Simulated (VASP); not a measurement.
# Driving VASP from ASE on Titanium, part 2 of 3

Do ASE scripts that read Titanium from different structure formats give one answer, and do several routes find one equilibrium volume? All runs use r2SCAN. Left out of this account: 1 further run (fields: a reference on another mesh). The start is a cell from a database of measured crystal structures.

VASP 6.6.1; r2SCAN; plane waves and PAW (Ti_sv).

So far. Step 2 (A single point (r2SCAN, through ASE)): The pressure is -2.32 GPa and the largest force 0.000 eV/Å, so the cell is not at a minimum at these settings. Step 3 (A single point (r2SCAN, through ASE), try 2): The energy lies +1.22 meV an atom from the first script, on another mesh.

## (4) Relaxing cell and atoms (r2SCAN, through ASE)

Properties are meant for the cell that this level of theory prefers, so cell and atoms are relaxed first (ISIF = 3) until forces and stress are small; EDIFFG sets the threshold.

File run.py:

```python
import numpy as np
from ase.calculators.vasp import Vasp
from ase import Atoms

atoms = Atoms(['Ti', 'Ti'],
              cell=[[2.95, 0.0, 0.0], [-1.475, 2.55477494, 0.0], [0.0, 0.0, 4.68]],
              scaled_positions=[[0.33333333, 0.66666667, 0.25], [0.66666667, 0.33333333, 0.75]],
              pbc=True)

calc = Vasp(
    xc='r2scan',
    pp='PBE',
    prec='Accurate',
    encut=400,
    ediff=1e-06,
    nelm=100,
    ismear=-1,
    sigma=0.05,
    lreal=False,
    algo='Normal',
    lasph=True,
    nbands=18,
    lorbit=11,
    lwave=False,
    lcharg=False,
    kpar=2,
    ibrion=2,
    nsw=60,
    isif=3,
    ediffg=-0.01,
    pp_version='64',
    setups={'Ti': '_sv'},
    kpts=(15, 15, 8),
    gamma=True,
    txt='vasp.out',
)
atoms.calc = calc

print("energy (eV):", round(atoms.get_potential_energy(), 6))
print("Fermi level (eV):", round(calc.get_fermi_level(), 4))
print("forces (eV/A):")
print(np.round(atoms.get_forces(), 4))
print("stress (GPa, Voigt, tension positive):", np.round(atoms.get_stress() * 160.21766, 3))
print("cell (A, degrees):", np.round(atoms.cell.cellpar(), 4))
print("volume (A^3):", round(atoms.get_volume(), 4))
print("positions:")
print(np.round(atoms.get_scaled_positions(), 5))
```

The projector-augmented-wave data sets are Ti_sv (PBE family, release 64).

On the command line:

```sh
$ export ASE_VASP_COMMAND="mpirun -np 2 vasp_std"
$ python run.py
```

The log of the run:

```text
energy (eV): -25.887514
Fermi level (eV): 8.4633
forces (eV/A):
[[ 0.  0.  0.]
 [-0. -0.  0.]]
stress (GPa, Voigt, tension positive): [-0.085 -0.085  0.032  0.    -0.    -0.   ]
cell (A, degrees): [  2.9327   2.9327   4.6383  90.      90.     120.    ]
volume (A^3): 34.5473
positions:
[[0.33333 0.66667 0.25   ]
 [0.66667 0.33333 0.75   ]]
```

The job ended after 3.2 min (2 MPI ranks of AMD EPYC 9R45, shared host; peak memory 0.3 GiB).

ASE turned this into the INCAR:

```
ENCUT = 400.000000
SIGMA = 0.050000
EDIFF = 1.00e-06
EDIFFG = -1.00e-02
ALGO = Normal
METAGGA = R2SCAN
PREC = Accurate
IBRION = 2
ISIF = 3
ISMEAR = -1
KPAR = 2
LORBIT = 11
NBANDS = 18
NELM = 100
NSW = 60
LASPH = .TRUE.
LCHARG = .FALSE.
LWAVE = .FALSE.
LREAL = .FALSE.
```

ASE turned this into the KPOINTS:

```
KPOINTS created by Atomic Simulation Environment
0
Gamma
15 15 8
0 0 0
```

vasp.out:

```text
[... set-up lines as in an earlier step ...]
 entering main loop
       N       E                     dE             d eps       ncg     rms          rms(c)
DAV:   1     0.233047194387E+03    0.23305E+03   -0.11848E+04  4876   0.146E+03
DAV:   2    -0.277323438234E+01   -0.23582E+03   -0.23273E+03  4982   0.432E+02
DAV:   3    -0.332785712705E+02   -0.30505E+02   -0.30211E+02  9222   0.127E+02
DAV:   4    -0.345680673891E+02   -0.12895E+01   -0.12885E+01  5604   0.273E+01
DAV:   5    -0.346260386362E+02   -0.57971E-01   -0.57964E-01  7636   0.424E+00    0.142E+01
DAV:   6    -0.257964027016E+02    0.88296E+01   -0.16762E+01  5620   0.487E+01    0.258E+00
DAV:   7    -0.258552847206E+02   -0.58882E-01   -0.58886E-01  6012   0.614E+00    0.158E+00
DAV:   8    -0.258873573600E+02   -0.32073E-01   -0.86070E-02  7066   0.253E+00    0.328E-01
DAV:   9    -0.258889306843E+02   -0.15733E-02   -0.11568E-02  6592   0.889E-01    0.934E-02
DAV:  10    -0.258889292240E+02    0.14602E-05   -0.32543E-04  6266   0.167E-01    0.397E-02
DAV:  11    -0.258888605388E+02    0.68685E-04   -0.10265E-04  6196   0.122E-01    0.179E-02
DAV:  12    -0.258888748866E+02   -0.14348E-04   -0.20924E-05  5338   0.492E-02    0.988E-03
DAV:  13    -0.258888720715E+02    0.28151E-05   -0.42869E-06  5396   0.225E-02    0.848E-04
DAV:  14    -0.258888720977E+02   -0.26171E-07   -0.31523E-07  2814   0.480E-03
   1 F= -.25888872E+02 E0= -.25881963E+02  d E =-.258889E+02
 curvature:   0.00 expect dE= 0.000E+00 dE for cont linesearch  0.000E+00
 trial: gam= 0.00000 g(F)=  0.736E-43 g(S)=  0.191E-01 ort = 0.000E+00 (trialstep = 0.100E+01)
 search vector abs. value=  0.191E-01
 bond charge predicted
       N       E                     dE             d eps       ncg     rms          rms(c)
DAV:   1    -0.262981764429E+02   -0.40930E+00   -0.10786E+01  5956   0.425E+01    0.523E+00
DAV:   2    -0.259077042938E+02    0.39047E+00   -0.19940E+00  6604   0.156E+01    0.183E+00
DAV:   3    -0.258784182538E+02    0.29286E-01   -0.31709E-01  6750   0.398E+00    0.621E-01
DAV:   4    -0.258828740481E+02   -0.44558E-02   -0.52102E-02  6076   0.164E+00    0.135E-01
DAV:   5    -0.258878166099E+02   -0.49426E-02   -0.12768E-02  6238   0.698E-01    0.236E-01
DAV:   6    -0.258903015965E+02   -0.24850E-02   -0.47603E-03  7416   0.378E-01    0.918E-02
DAV:   7    -0.258904404732E+02   -0.13888E-03   -0.16217E-04  5350   0.907E-02    0.394E-02
DAV:   8    -0.258905079237E+02   -0.67451E-04   -0.18846E-04  6186   0.109E-01    0.140E-02
DAV:   9    -0.258905206076E+02   -0.12684E-04   -0.28905E-05  6662   0.345E-02    0.192E-03
DAV:  10    -0.258905123406E+02    0.82670E-05   -0.13800E-06  3300   0.121E-02    0.296E-04
DAV:  11    -0.258905126013E+02   -0.26066E-06   -0.31627E-07  2524   0.523E-03
   2 F= -.25890513E+02 E0= -.25883898E+02  d E =-.164050E-02
[...]
3 F= -.25894188E+02 E0= -.25887452E+02  d E =-.531577E-02
[...]
4 F= -.25894184E+02 E0= -.25887451E+02  d E =-.531203E-02
 curvature:  -0.26 expect dE=-0.238E-04 dE for cont linesearch -0.146E-05
 ZBRENT: accuracy reached
 trial: gam= 0.02174 g(F)=  0.865E-43 g(S)=  0.903E-04 ort =-0.325E-03 (trialstep = 0.912E+00)
 search vector abs. value=  0.852E-04
 bond charge predicted
       N       E                     dE             d eps       ncg     rms          rms(c)
DAV:   1    -0.258944471505E+02   -0.26288E-03   -0.14071E-02  5196   0.168E+00    0.117E-01
DAV:   2    -0.258942761693E+02    0.17098E-03   -0.89389E-04  4874   0.302E-01    0.602E-02
DAV:   3    -0.258942320125E+02    0.44157E-04   -0.13224E-04  6278   0.134E-01    0.487E-03
DAV:   4    -0.258942395655E+02   -0.75530E-05   -0.14353E-05  5076   0.422E-02    0.207E-03
DAV:   5    -0.258942371902E+02    0.23753E-05   -0.27919E-07  2898   0.663E-03    0.720E-04
DAV:   6    -0.258942363486E+02    0.84152E-06   -0.10784E-07  2530   0.387E-03
   5 F= -.25894236E+02 E0= -.25887514E+02  d E =-.522163E-04
 trial-energy change:   -0.000052  1 .order   -0.000052   -0.000076   -0.000027
 step:   1.4274(harm=  1.4274)  dis= 0.00000  next Energy=   -25.894244 (dE=-0.594E-04)
 reached required accuracy - stopping structural energy minimisation
```

Parts of OUTCAR (step 4):

```text
 Found    135 irreducible k-points:

   NELECT =      24.0000    total number of electrons

 E-fermi :   8.4633

 k-point     1 :       0.0000    0.0000    0.0000
  band No.  band energies     occupation
    ...
      6     -25.5857      2.00000
      7     -25.5521      2.00000
      8     -25.5521      2.00000
      9       1.8550      2.00000
     10       5.5900      2.00000
     11       9.0522      0.00002
     12       9.3286      0.00000
     13       9.3286      0.00000
     14       9.4431      0.00000
     15       9.8652      0.00000
    ...

 k-point     2 :       0.0667    0.0000    0.0000
  band No.  band energies     occupation
    ...
      6     -25.5900      2.00000
      7     -25.5742      2.00000
      8     -25.5548      2.00000
      9       1.9853      2.00000
     10       5.6915      2.00000
     11       8.8328      0.00123
     12       9.0710      0.00001
     13       9.4210      0.00000
     14       9.6398      0.00000
     15       9.8006      0.00000
    ...

  Total        0.0182226      0.0182226     -0.0068808      0.0000000      0.0000000      0.0000000
  in kB        0.8450987      0.8450987     -0.3191063      0.0000000      0.0000000      0.0000000
  external PRESSURE =       0.4570304 kB  Pullay stress =       0.0000000 kB

  energy-cutoff  :      400.00
  volume of cell :       34.55
      direct lattice vectors                 reciprocal lattice vectors
     2.932676074 -0.000000000  0.000000000     0.340985494  0.196868067 -0.000000000
    -1.466338037  2.539771980  0.000000000     0.000000000  0.393736134 -0.000000000
     0.000000000  0.000000000  4.638266985    -0.000000000 -0.000000000  0.215597766

 POSITION                                       TOTAL-FORCE (eV/Angst)
 -----------------------------------------------------------------------------------
     -0.00000      1.69318      1.15957         0.000000      0.000000      0.000000
      1.46634      0.84659      3.47870        -0.000000     -0.000000      0.000000
 -----------------------------------------------------------------------------------
    total drift:                               -0.000009      0.000005     -0.000000

  FREE ENERGIE OF THE ION-ELECTRON SYSTEM (eV)
  ---------------------------------------------------
  free  energy   TOTEN  =       -25.8942363486 eV

  energy  without entropy=      -25.8807923550  energy(sigma->0) =      -25.88751435

 reached required accuracy - stopping structural energy minimisation

 total charge
# of ion       s       p       d       tot
------------------------------------------
    1        2.246   6.139   1.835  10.221
    2        2.246   6.139   1.835  10.221
--------------------------------------------------
tot          4.493  12.278   3.671  20.441

[... 7 parts as in an earlier step ...]

[... 6 further parts left out ...]
```

The run keeps the 24 symmetry operations of its start, so it cannot find a distortion of lower symmetry.

The steps of the relaxation:

| step | energy less that of the first step (eV) | largest force (eV/Å) | pressure (GPa) | volume (Å³) |
| --- | --- | --- | --- | --- |
| 1 | 0.0000 | 0.0000 | -2.32 | 35.27 |
| 2 | -0.0016 | 0.0000 | 2.08 | 33.98 |
| 3 | -0.0053 | 0.0000 | 0.01 | 34.56 |
| 4 | -0.0053 | 0.0000 | 0.06 | 34.55 |
| 5 | -0.0054 | 0.0000 | 0.05 | 34.55 |

| conventional cell, symmetrised | before | after | change |
| --- | --- | --- | --- |
| a (Å) | 2.950 | 2.933 | -0.6 % |
| b (Å) | 2.950 | 2.933 | -0.6 % |
| c (Å) | 4.680 | 4.638 | -0.9 % |
| volume (Å³/atom) | 17.64 | 17.27 | -2.1 % |

Final coordinates:

```
Ti
1.0
     2.93268    0.00000    0.00000
    -1.46634    2.53977    0.00000
     0.00000    0.00000    4.63827
Ti
2
Direct
  0.33333 0.66667 0.25000
  0.66667 0.33333 0.75000
```

This step gave:

```
irreducible k-points            : 135
energy at zero smearing         : -25.89 eV
Fermi energy                    : 8.463 eV
pressure                        : 0.04570 GPa
SCF cycles over all ionic steps : 49
```

It ends with forces that vanish by symmetry and a pressure of 0.05 GPa.

## (5) Energy against volume, from ASE (r2SCAN)

An ASE loop scales the volume and fits the energies, which gives the bulk modulus from energies alone.

File run.py:

```python
import numpy as np
from ase.calculators.vasp import Vasp
from ase.io import read
from ase.eos import EquationOfState
from ase.units import GPa

atoms = read('structure.vasp')

calc = Vasp(
    xc='r2scan',
    pp='PBE',
    prec='Accurate',
    encut=400,
    ediff=1e-06,
    nelm=100,
    ismear=-1,
    sigma=0.05,
    lreal=False,
    algo='Normal',
    lasph=True,
    nbands=18,
    lorbit=11,
    lwave=False,
    lcharg=False,
    kpar=2,
    isif=2,
    pp_version='64',
    setups={'Ti': '_sv'},
    kpts=(15, 15, 8),
    gamma=True,
    txt='vasp.out',
)
atoms.calc = calc

cell, volumes, energies = atoms.get_cell(), [], []
for x in [0.94, 0.96, 0.98, 1.0, 1.02, 1.04, 1.06]:
    atoms.set_cell(cell * x ** (1 / 3), scale_atoms=True)
    volumes.append(atoms.get_volume())
    energies.append(atoms.get_potential_energy())
    print(f"{x:.2f}  V = {volumes[-1]:.4f} A^3  E = {energies[-1]:.6f} eV")
v0, e0, b0 = EquationOfState(volumes, energies, eos="birchmurnaghan").fit()
print(f"V0 = {v0:.4f} A^3  E0 = {e0:.6f} eV  B0 = {b0 / GPa:.2f} GPa")
```

File structure.vasp:

```
Ti
1.0
    2.9500000000      0.0000000000      0.0000000000
   -1.4750000000      2.5547749412      0.0000000000
    0.0000000000      0.0000000000      4.6800000000
Ti
2
Direct
    0.3333333333      0.6666666667      0.2500000000
    0.6666666667      0.3333333333      0.7500000000
```

The log of the run:

```text
0.94  V = 33.1549 A^3  E = -25.855775 eV
0.96  V = 33.8604 A^3  E = -25.875987 eV
0.98  V = 34.5658 A^3  E = -25.884381 eV
1.00  V = 35.2712 A^3  E = -25.881963 eV
1.02  V = 35.9766 A^3  E = -25.869739 eV
1.04  V = 36.6821 A^3  E = -25.848582 eV
1.06  V = 37.3875 A^3  E = -25.819396 eV
V0 = 34.7513 A^3  E0 = -25.884739 eV  B0 = 117.57 GPa
```

Wall time 6.6 min (2 MPI ranks); peak memory 0.29 GiB; 13 min of CPU time.

ASE turned this into the INCAR:

```
ENCUT = 400.000000
SIGMA = 0.050000
EDIFF = 1.00e-06
ALGO = Normal
METAGGA = R2SCAN
PREC = Accurate
ISIF = 2
ISMEAR = -1
KPAR = 2
LORBIT = 11
NBANDS = 18
NELM = 100
LASPH = .TRUE.
LCHARG = .FALSE.
LWAVE = .FALSE.
LREAL = .FALSE.
```

ASE turned this into the KPOINTS:

```
KPOINTS created by Atomic Simulation Environment
0
Gamma
15 15 8
0 0 0
```

vasp.out (the last of its runs):

```text
[banner, memory and clock lines left out]
running    2 mpi-ranks, on    1 nodes
 distrk:  each k-point on    1 cores,    2 groups
 distr:  one band on    1 cores,    1 groups

 POSCAR found type information on POSCAR Ti
 POSCAR found :  1 types and       2 ions
 [... a notice as in an earlier step ...]

 LDA part: xc-table for (None), standard interpolation
 POSCAR, INCAR and KPOINTS ok, starting setup
 FFT: planning ... GRIDC
 FFT: planning ... GRID_SOFT
 FFT: planning ... GRID
 WAVECAR not read
 WARNING: random wavefunctions but no delay for mixing, default for NELMDL
 entering main loop
       N       E                     dE             d eps       ncg     rms          rms(c)
DAV:   1     0.236364167896E+03    0.23636E+03   -0.11848E+04  4876   0.144E+03
DAV:   2    -0.244028123189E+01   -0.23880E+03   -0.23578E+03  4970   0.432E+02
DAV:   3    -0.332634638007E+02   -0.30823E+02   -0.30495E+02  9290   0.127E+02
DAV:   4    -0.346109728327E+02   -0.13475E+01   -0.13461E+01  5494   0.280E+01
DAV:   5    -0.346760898224E+02   -0.65117E-01   -0.65107E-01  7772   0.445E+00    0.134E+01
DAV:   6    -0.257361949965E+02    0.89399E+01   -0.17788E+01  5620   0.493E+01    0.250E+00
DAV:   7    -0.257969713940E+02   -0.60776E-01   -0.60047E-01  6298   0.613E+00    0.159E+00
DAV:   8    -0.258252113091E+02   -0.28240E-01   -0.69668E-02  6634   0.241E+00    0.246E-01
DAV:   9    -0.258267408269E+02   -0.15295E-02   -0.75992E-03  6708   0.682E-01    0.916E-02
DAV:  10    -0.258268264810E+02   -0.85654E-04   -0.14870E-04  6494   0.102E-01    0.493E-02
DAV:  11    -0.258268590206E+02   -0.32540E-04   -0.99761E-05  6558   0.702E-02    0.211E-02
DAV:  12    -0.258268674803E+02   -0.84597E-05   -0.90770E-06  6650   0.209E-02    0.104E-02
DAV:  13    -0.258268726226E+02   -0.51423E-05   -0.10806E-06  2992   0.123E-02    0.310E-03
DAV:  14    -0.258268754848E+02   -0.28622E-05   -0.36356E-07  2810   0.599E-03    0.936E-04
DAV:  15    -0.258268772941E+02   -0.18093E-05   -0.10235E-07  2782   0.365E-03    0.304E-04
DAV:  16    -0.258268774549E+02   -0.16077E-06   -0.28167E-08  2728   0.184E-03
   1 F= -.25826877E+02 E0= -.25819396E+02  d E =-.149624E-01
```

Parts of OUTCAR (step 5):

```text
   ENCUT  =  400.0 eV  29.40 Ry    5.42 a.u.   4.91  4.91  7.78*2*pi/ulx,y,z

   NELECT =      24.0000    total number of electrons

 E-fermi :   7.6444

 k-point     1 :       0.0000    0.0000    0.0000
  band No.  band energies     occupation
    ...
      6     -26.6422      2.00000
      7     -26.6070      2.00000
      8     -26.6070      2.00000
      9       1.2198      2.00000
     10       4.9623      2.00000
     11       8.0008      0.00160
     12       8.4600      0.00000
     13       8.4600      0.00000
     14       8.5301      0.00000
     15       8.9303      0.00000
    ...

  Total       -1.8634097     -1.8634097     -1.9474757      0.0000000     -0.0000000      0.0000000
  in kB      -79.8532427    -79.8532427    -83.4557452      0.0000000     -0.0000000      0.0000000
  external PRESSURE =     -81.0540768 kB  Pullay stress =       0.0000000 kB

 POSITION                                       TOTAL-FORCE (eV/Angst)
 -----------------------------------------------------------------------------------
     -0.00000      1.73659      1.19295        -0.000000     -0.000000      0.000000
      1.50393      0.86829      3.57884         0.000000      0.000000      0.000000
 -----------------------------------------------------------------------------------
    total drift:                                0.000000     -0.000000      0.000000

  FREE ENERGIE OF THE ION-ELECTRON SYSTEM (eV)
  ---------------------------------------------------
  free  energy   TOTEN  =       -25.8268774549 eV

  energy  without entropy=      -25.8119150891  energy(sigma->0) =      -25.81939627

[... 4 parts as in an earlier step ...]

[... 12 further parts left out ...]
```

This step gave:

| Quantity | Value |
| --- | --- |
| bulk modulus | 117.6 GPa |
| equilibrium volume of the fit | 17.38 Å³/atom |

The fitted volume lies +0.59 % from the relaxed one.

(Continued in part 3 of 3.)

[Lines on the potential files, build, host, timing and source positions are cut from VASP's logs without a mark.]

[Logs are printed without paths, hosts, clocks, repeated set-up lines and the standing remarks that a program may print on its own settings, such as how far it seeks lower states.]

[Hosts, paths, dates, database ids (printed as entryN), source tags and the programs' standing remarks are cut or masked in the printed files.]

[A measured line is paired with the nearest computed mode of its activity, which favours agreement.]

[In band tables of VASP the shares of atoms and orbitals are scaled to a sum of 1 inside the atoms' spheres.]
